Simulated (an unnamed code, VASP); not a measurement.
# Cross-check of NO between VASP and the unnamed code, part 2 of 2

One calculation is typed for both programs; each brings its own data sets and cutoff. How far apart do they land?  The structure shown is the end of the VASP relaxation below.

VASP 6.6.1 and the unnamed code.

So far: The starting structure; VASP: relaxation, PBE with D3(BJ).

## (3) the unnamed code: single point, PBE with D3(BJ)

Level of this step: the unnamed code beside VASP: Kohn-Sham DFT, plane waves, PBE with D3(BJ) (unnamed code).

The unnamed code runs on its default PAW (the set named soft_2) files.

The same cell, functional, mesh and smearing now go to the unnamed code, which takes its cutoff from its data sets.

input.yaml reads:

```yaml
crystal:
  lattice:
    - [11.0, 0.0, 0.0]
    - [0.0, 11.5, 0.0]
    - [0.0, 0.0, 14.0]
  atoms:
    - { symbol: "N", position: [0.5, 0.5, 0.5418355], spin: 0.6 }
    - { symbol: O, position: [0.5, 0.5, 0.4581645], spin: 0.6 }
hamiltonian:
  xc: pbe
  pseudopotentials: { kind: paw }
  dispersion: d3bj
magnetization:
  spin_polarized: true
kpoints:
  mp_grid: { grid: [1, 1, 1] }
scf:
  occupations: { method: gaussian, width: 0.01 }
  n_extra_bands: 6
output:
  forces: true
  eigenvalues: true
```

Run with:

```console
> dft run input.yaml --threads 4 --pin off --max-ram 9216MiB --backend cpu --events-out ev --progress --plain --runs-dir out
```

Numbers of over 12 decimals in the logs are rounded to 6 here.

The program printed:

```text
scf.n_extra_bands = 6 over 6 filled bands (N_el = 11.0): the run solves 12 bands
Engine: dft, aarch64-unknown-linux-gnu
Pseudopotentials: kind: paw
Pseudopotential: N, paw, valence charge 5, recommended cutoff 420 eV (normal), N.paw
Pseudopotential: O, paw, valence charge 6, recommended cutoff 420 eV (normal), O.paw
Functional definition: PBE
  parameter kappa = 0.804
  parameter beta = 0.066725
  exchange = pbe_x(kappa = kappa, mu = beta*pi^2/3)
  correlation = pbe_c(beta = beta)
Crystal: 2 atoms, lattice volume = 1771.000 Å³
Basis set: ecut = 420 eV, 34701 PW (Γ), exchange–correlation on 150×160×192 points (8 copies of the dense FFT grid, shifted against one another)
Bands: 12, of which v1, the nominal top of the filled ones, is band 6 counted from 1 (5 counted from 0)
Symmetry: 4 space group operations
Space group: Pmm2 (ITA 25), of the structure as read, at distance tolerance 1.2e-4 Å
Magnetic group: BNS 25.57 (UNI 155), of the structure as read, at distance tolerance 1.2e-4 Å
k-points: 1
Non-local potential: N, projectors of the file, l = 0: 2, l = 1: 2, l = 2: 1
Non-local potential: O, projectors of the file, l = 0: 2, l = 1: 2, l = 2: 1
PAW form: soft (Blöchl's): semilocal exchange-correlation on the pseudo side does not see the compensation charge
PAW one-centre angular grid: N, 110 points (default); XC on 64 Gauss nodes
PAW one-centre angular grid: O, 110 points (default); XC on 64 Gauss nodes
Initial density: superposition of atomic densities (neutral atoms: chi_scale 0, normalization atom)
Starting moments: Σ|m| = 1.2 μB on 2 of 2 sites
Initial wavefunctions: pseudopotential atomic-orbital guess
Functional: x = pbe(κ = 0.804, μ = 0.219515), c = pbe(β = 0.066725)
SCF iter   1: F=—  HF=-948.101846 eV  |F-HF|=—  |Δ(HF+E_count)|=         —  Δρ=6.52e-3 (↑4.37e-3 ↓6.52e-3)  dr2=7.60e-1  dr2_m=1.64e-1  M=1.000 μB ∫|m|=1.009 μB  β_m=0.30  ethr=3.10e-3  ⟨swp⟩=7.5  Hψ=172  notcnv=0
preconditioner: auto → none  [metal: Δε(μ)=0.000 eV  Ē_g=11.200 eV  σ=0.010 eV  W_gap=0.00  n_scr=40 (ndim 8)  ℏωp=2.3 eV  f_vac=0.942  D(μ)=112.84/eV (n_scr^D=1188)  sad-step TF]
SCF iter   2: F=—  HF=-947.995660 eV  |F-HF|=—  |Δ(HF+E_count)|=   1.06e-1  Δρ=4.07e-3 (↑2.84e-3 ↓4.07e-3)  dr2=2.50e-1  dr2_m=8.34e-2  M=1.000 μB ∫|m|=1.011 μB  β_m=0.30  ethr=3.10e-3  ⟨swp⟩=3.0  Hψ=55  notcnv=0
spin-set hold released at iteration 2 (site moments show no strong build): the magnetisation degrees of freedom join the quasi-Newton model from the next iteration; the mixer history was kept
SCF iter   3: F=—  HF=-947.961302 eV  |F-HF|=—  |Δ(HF+E_count)|=   3.44e-2  Δρ=2.55e-3 (↑1.35e-3 ↓2.55e-3)  dr2=4.74e-2  dr2_m=4.76e-2  M=1.000 μB ∫|m|=1.013 μB  β_m=0.30  ethr=2.27e-3  ⟨swp⟩=2.5  Hψ=38  notcnv=0  defer=1
SCF iter   4: F=—  HF=-947.982254 eV  |F-HF|=—  |Δ(HF+E_count)|=   2.10e-2  Δρ=1.17e-3 (↑9.77e-4 ↓1.17e-3)  dr2=6.68e-3  dr2_m=1.50e-2  M=1.000 μB ∫|m|=1.017 μB  β_m=0.59  ethr=4.31e-4  ⟨swp⟩=3.5  Hψ=66  notcnv=0  defer=3
SCF iter   5: F=—  HF=-947.995417 eV  |F-HF|=—  |Δ(HF+E_count)|=   1.32e-2  Δρ=2.05e-3 (↑2.05e-3 ↓2.27e-4)  dr2=2.05e-2  dr2_m=1.78e-2  M=1.000 μB ∫|m|=1.024 μB  β_m=0.65  ethr=6.07e-5  ⟨swp⟩=3.0  Hψ=49  notcnv=0  defer=3
SCF iter   6: F=—  HF=-947.995863 eV  |F-HF|=—  |Δ(HF+E_count)|=   4.46e-4  Δρ=2.63e-3 (↑2.63e-3 ↓2.34e-4)  dr2=3.39e-2  dr2_m=2.90e-2  M=1.000 μB ∫|m|=1.025 μB  β_m=0.59  ethr=6.07e-5  ⟨swp⟩=1.0  Hψ=21  notcnv=0  defer=3
SCF iter   7: F=—  HF=-947.995351 eV  |F-HF|=—  |Δ(HF+E_count)|=   5.12e-4  Δρ=1.16e-3 (↑1.16e-3 ↓1.42e-4)  dr2=6.56e-3  dr2_m=5.76e-3  M=1.000 μB ∫|m|=1.024 μB  β_m=0.79  ethr=6.07e-5  ⟨swp⟩=1.0  Hψ=21  notcnv=0  defer=3
SCF iter   8: F=—  HF=-947.995400 eV  |F-HF|=—  |Δ(HF+E_count)|=   4.90e-5  Δρ=1.38e-4 (↑1.38e-4 ↓6.46e-5)  dr2=1.29e-4  dr2_m=1.05e-4  M=1.000 μB ∫|m|=1.024 μB  β_m=0.86  ethr=5.96e-5  ⟨swp⟩=3.0  Hψ=34  notcnv=0  defer=3
SCF iter   9: F=—  HF=-947.995406 eV  |F-HF|=—  |Δ(HF+E_count)|=   6.08e-6  Δρ=2.25e-5 (↑2.25e-5 ↓6.68e-6)  dr2=3.31e-6  dr2_m=2.35e-6  M=1.000 μB ∫|m|=1.024 μB  β_m=0.86  ethr=1.18e-6  ⟨swp⟩=2.5  Hψ=38  notcnv=0  defer=3
SCF iter  10: F=—  HF=-947.995401 eV  |F-HF|=—  |Δ(HF+E_count)|=   4.77e-6  Δρ=6.32e-5 (↑6.32e-5 ↓1.44e-6)  dr2=1.98e-5  dr2_m=1.63e-5  M=1.000 μB ∫|m|=1.024 μB  β_m=0.86  ethr=3.01e-8  ⟨swp⟩=2.5  Hψ=38  notcnv=0  defer=3
[...]
SCF 1 converged in 15 iterations: F = -947.995401 eV  dr2 = 7.31e-8
  greatest PAW one-centre occupation: 0.888 electrons in one spin orbital (limit 2), on the O atom at site 1 (counted from 0), in its partial waves of l = 0
Following the negative reading down, search 1: the free energy F (with its fill's electron-count term) along its direction. At the converged state itself: F - F(close) = +2.285e-11 eV
  point 1 (+, 4.0e-4 eV away): F - F(close) = -1.588e-3 eV
  point 2 (+, 1.6e-3 eV away): F - F(close) = -5.984e-3 eV
  point 3 (+, 6.4e-3 eV away): F - F(close) = -1.910e-2 eV
  point 4 (+, 2.6e-2 eV away): F - F(close) = -3.759e-2 eV
  point 5 (+, 1.0e-1 eV away): F - F(close) = -4.488e-2 eV
  point 6 (+, 4.1e-1 eV away): F - F(close) = -4.265e-2 eV
  point 7 (-, 6.4e-3 eV away): F - F(close) = -1.918e-2 eV
  point 8 (-, 2.6e-2 eV away): F - F(close) = -3.765e-2 eV
  point 9 (-, 1.0e-1 eV away): F - F(close) = -4.441e-2 eV
  point 10 (-, 4.1e-1 eV away): F - F(close) = -3.756e-2 eV
Initial density: handed on by an earlier stage of this run
Starting moments: Σ|m| = 1.2 μB on 2 of 2 sites; this step starts from the density that it was given
Initial wavefunctions: those handed on with the density
iter 1 solved again at ethr=8.20e-4 eV; its pass at ethr=3.10e-3 eV (dr2=9.02e-2 eV) is discarded
SCF iter   1: F=—  HF=-948.071113 eV  |F-HF|=—  |Δ(HF+E_count)|=         —  Δρ=1.23e-3 (↑1.06e-3 ↓1.23e-3)  dr2=8.71e-2  dr2_m=1.51e-3  M=1.000 μB ∫|m|=1.043 μB  β_m=0.30  ethr=8.20e-4  ⟨swp⟩=1.0  Hψ=171  notcnv=0
preconditioner: auto → Resta (q_TF=auto, 1.170 Å⁻¹)  ε∞=1.0  [insulator: Δε(μ)=0.201 eV  Ē_g=10.500 eV  σ=0.010 eV  W_gap=1.00  n_scr=40 (ndim 8)  ℏωp=2.3 eV  f_vac=0.949  D(μ)=0.00/eV (n_scr^D=0)  ε∞_Penn≈1.0  vacuum switching on, ρ_ref=8.0e-3 e/Å³]
spin=Collinear: Resta preconditioning applied to the charge; magnetization (m = ρ↑ − ρ↓) channel mixes plain (no charge-response kernel on spin).
SCF iter   2: F=—  HF=-948.057407 eV  |F-HF|=—  |Δ(HF+E_count)|=   1.37e-2  Δρ=6.21e-4 (↑3.61e-4 ↓6.21e-4)  dr2=1.48e-2  dr2_m=5.90e-4  M=1.000 μB ∫|m|=1.044 μB  β_m=0.26  ethr=7.92e-4  ⟨swp⟩=2.5  Hψ=38  notcnv=0
SCF iter   3: F=—  HF=-948.054771 eV  |F-HF|=—  |Δ(HF+E_count)|=   2.64e-3  Δρ=2.24e-4 (↑1.09e-4 ↓2.24e-4)  dr2=2.65e-4  dr2_m=3.78e-4  M=1.000 μB ∫|m|=1.043 μB  β_m=0.63  ethr=1.35e-4  ⟨swp⟩=2.0  Hψ=38  notcnv=0
SCF iter   4: F=—  HF=-948.055213 eV  |F-HF|=—  |Δ(HF+E_count)|=   4.42e-4  Δρ=4.18e-5 (↑4.17e-5 ↓4.18e-5)  dr2=3.36e-5  dr2_m=1.66e-5  M=1.000 μB ∫|m|=1.042 μB  β_m=0.69  ethr=2.41e-6  ⟨swp⟩=2.5  Hψ=41  notcnv=0  defer=1
SCF iter   5: F=—  HF=-948.055215 eV  |F-HF|=—  |Δ(HF+E_count)|=   1.77e-6  Δρ=2.13e-5 (↑2.13e-5 ↓2.13e-5)  dr2=3.61e-6  dr2_m=6.15e-6  M=1.000 μB ∫|m|=1.042 μB  β_m=0.72  ethr=3.06e-7  ⟨swp⟩=2.0  Hψ=32  notcnv=0  defer=1
SCF iter   6: F=—  HF=-948.055220 eV  |F-HF|=—  |Δ(HF+E_count)|=   4.74e-6  Δρ=8.88e-6 (↑8.88e-6 ↓7.76e-6)  dr2=1.41e-7  dr2_m=1.04e-6  M=1.000 μB ∫|m|=1.042 μB  β_m=0.78  ethr=3.29e-8  ⟨swp⟩=2.0  Hψ=33  notcnv=0  defer=1
SCF iter   7: F=—  HF=-948.055221 eV  |F-HF|=—  |Δ(HF+E_count)|=   9.95e-7  Δρ=3.43e-6 (↑2.89e-6 ↓3.43e-6)  dr2=1.57e-7  dr2_m=7.74e-8  M=1.000 μB ∫|m|=1.042 μB  β_m=0.89  ethr=9.09e-10  ⟨swp⟩=10.0  Hψ=140  notcnv=0
SCF iter   8: F=—  HF=-948.055221 eV  |F-HF|=—  |Δ(HF+E_count)|=   7.56e-9  Δρ=6.93e-7 (↑2.90e-7 ↓6.93e-7)  dr2=7.08e-9  dr2_m=2.39e-9  M=1.000 μB ∫|m|=1.042 μB  β_m=0.90  ethr=9.09e-10  ⟨swp⟩=3.5  Hψ=90  notcnv=0
SCF iter   9: F=-948.055221 eV  HF=-948.055221 eV  |F-HF|=2.27e-11  |Δ(HF+E_count)|=  1.13e-10  Δρ=1.08e-7 (↑9.56e-8 ↓1.08e-7)  dr2=7.88e-11  dr2_m=1.35e-10  M=1.000 μB ∫|m|=1.042 μB  ethr=6.44e-11  ⟨swp⟩=3.5  Hψ=55  notcnv=0
SCF 2 converged in 9 iterations: F = -948.055221 eV  dr2 = 7.88e-11
iteration 9: the least curvature of the free energy that was read at this close is 0.000 (0.400 in the run's own bands): near zero (its residual is 0.001), and the free energy falls along no way that was tried (none was if the reading's last walks met no value under 0.05)
at 1 of the mixer's solves, all of them in the SCFs whose states led to this one, it left a direction of its history that read negative out of its fit and stepped the other way along it
The result is that of the SCF that stage 1 started: 0.060 eV lower in free energy than the state whose close was followed first; 15 iterations were spent on what was left
SCF converged after 9 iterations
Magnetization: 1.0000 μB (6.0000 up, 5.0000 down)
Absolute magnetization: 1.0445 μB (∫|ρ↑−ρ↓|, with the PAW one-centre terms)
Spin contamination: 0.0020 ħ² per cell (⟨S²⟩ above its minimum at these occupations)
Per-site moments (μB) at R_I (Å): [(0.254717, 0.483200), (0.177029, 0.483200)]
Free energy (F): -948.055221 eV
Harris-Foulkes:  -948.055221 eV  (|F-HF|=2.27e-11)
Internal energy: -948.055221 eV  (E = F + TS)
E sigma→0 (E₀):  -948.055221 eV
Fermi energy:    -4.464853 eV
--- Per-component energies (eV) ---
  E_band       = -170.774919
  E_kinetic    = 295.026000
  E_local      = -1843.929038  (includes V_loc(G=0)·N_el)
  E_nonlocal   = 96.088212
  E_hartree    = 749.665985
  E_xc         = -128.775619
  E_vxc        = -163.434063  (∫ρ·V_xc dr)
  E_paw        = -284.382374  (= ΣΔE_a)
  E_vpaw       = -53.860466  (= ΣTr[D̂ρ^β])
  E_aug_tail   = 0.002461  (compensation charges beyond the density's cutoff)
  E_ewald      = 168.258385
  E_disp       = -0.009233  (pairwise vdW)
  E_smearing   = -0.000000  (= −TS)
  E_closure    = 0.000000  (closes the sum)
  Σ components = -948.055221   (vs F -948.055221, Δ=0.00e0)
--- Forces (eV/Å), atoms counted from 1 ---
  atom   1  N      0.00000000     0.00000000    -1.39772981
  atom   2  O      0.00000000     0.00000000     1.39772890
  max |Σ_I F_I| component: 9.04e-7 eV/Å
--- Band table (eV) ---
  k-point 0 ↑: bands = [... 2 lower, -12.6214, -12.5772, -11.6347, -4.6016, -4.3281, -0.2444, 0.5087, 0.5912, ... 2 higher]
  k-point 0 ↓: bands = [... 2 lower, -12.3280, -11.3164, -11.0933, -3.9292, -2.7369, -0.1443, 0.5977, 0.6645, ... 2 higher]
```

It took 61 s on 4 threads of Arm Neoverse N1, shared host; peak memory 1.1 GiB.

## (4) Comparison

Known differences besides the PAW data sets themselves: the cutoff is 420 eV in the unnamed code and 400 eV in VASP (PREC = Normal, projectors in real space); VASP leaves aspherical gradient terms in its spheres out (LASPH is not set), the unnamed code keeps them; site moments are counted in spheres of each program's own size. Total energies have different zeros and are not compared.

The two programs side by side:

| quantity | unnamed code | VASP | difference |
| --- | --- | --- | --- |
| gap on the k mesh (eV) | 0.273 | 0.233 | +0.041 |
| total moment (μB) | 1.00 | 1.00 | 0.00 |
| moment on N1 (μB) | 0.26 | 0.44 | -0.19 |
| moment on O2 (μB) | 0.18 | 0.26 | -0.09 |

At this near-relaxed geometry the largest component of a force difference is 1417 meV/Å.

## (5) Looking for the cause

The difference is large enough to ask for its cause, so further runs change the set-up of one program at a time, as the table lists.

| run | r.m.s. force difference (meV/Å) |
| --- | --- |
| as above | 818 |
| unnamed code's larger PAW set (cutoff 900 eV) | 810 |
| norm-conserving potentials (cutoff 1240 eV) | 774 |

Wall times of the further runs, in the table's order: the unnamed code 4.1 min and the unnamed code 3.2 min, on 4 threads of Arm Neoverse N1, shared host.

## (6) Outcome

```
r.m.s. force difference (single point, PBE with D3(BJ))         : 818 meV/Å
difference in gap on the k mesh (single point, PBE with D3(BJ)) : 0.041 eV
```

What this shows: The r.m.s. force difference is 818 meV/Å (single point, PBE with D3(BJ)), beyond the 12 meV/Å picked in this series as the mark of a large difference. For single point, PBE with D3(BJ): no further run halves the r.m.s. force difference; only the unnamed code's side was varied, and the unnamed code's runs with other potentials lie closer to each other than to VASP, which for this quantity points to VASP's side; this was not tested here. Differences of this kind measure data sets and numerical settings, not the functional's error against experiment.

[Lines on the potential files, build, host, timing and source positions are cut from VASP's logs without a mark.]

[Logs are printed without paths, hosts, clocks, repeated set-up lines and the standing remarks that a program may print on its own settings, such as how far it seeks lower states.]

[Hosts, paths, dates, database ids (printed as entryN), source tags and the programs' standing remarks are cut or masked in the printed files.]
